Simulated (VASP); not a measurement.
All values below come from PBE GGA, VASP's PBE PAW potentials (set 64) (plane waves; VASP 6.6.1).

VASP input:

File KPOINTS:
```
Automatic mesh
0
G
11 11 11
```

**INCAR**
```
SYSTEM = NbN
PREC = Accurate; ENCUT = 520; LREAL = .FALSE.
LASPH = .TRUE.
EDIFF = 1E-6; NELM = 100; ALGO = Normal
LMAXMIX = 4
ISMEAR = 1; SIGMA = 0.1
GGA = PE
ISIF = 2
LWAVE = .FALSE.; LCHARG = .FALSE.
```

File POSCAR:
```
NbN
1.0
  0.0000000000   2.2389000000   2.2389000000
  2.2389000000   0.0000000000   2.2389000000
  2.2389000000   2.2389000000   0.0000000000
Nb N
1 1
Direct
  0.0000000000   0.0000000000   0.0000000000
  0.5000000000   0.5000000000   0.5000000000
```

POTCAR, in this order: Nb_sv N (PBE.64 set). Program: vasp_std.

What will the output report for the number of irreducible k-points (NKPTS), number of bands (NBANDS), largest plane-wave count, number of space-group operations, FFT grid (NGX, NGY, NGZ)?

| Item | Value |
|---|---|
| number of irreducible k-points (NKPTS) | 56 |
| number of bands (NBANDS) | 13 |
| largest plane-wave count | 620 |
| number of space-group operations | 48 |
| FFT grid (NGX, NGY, NGZ) | 24 × 24 × 24 |

The compound is NbN in the rock salt structure, the cubic δ form, which competes with hexagonal ones. The cell was not relaxed at this level. VASP warned that the highest band is occupied, so more bands are needed.
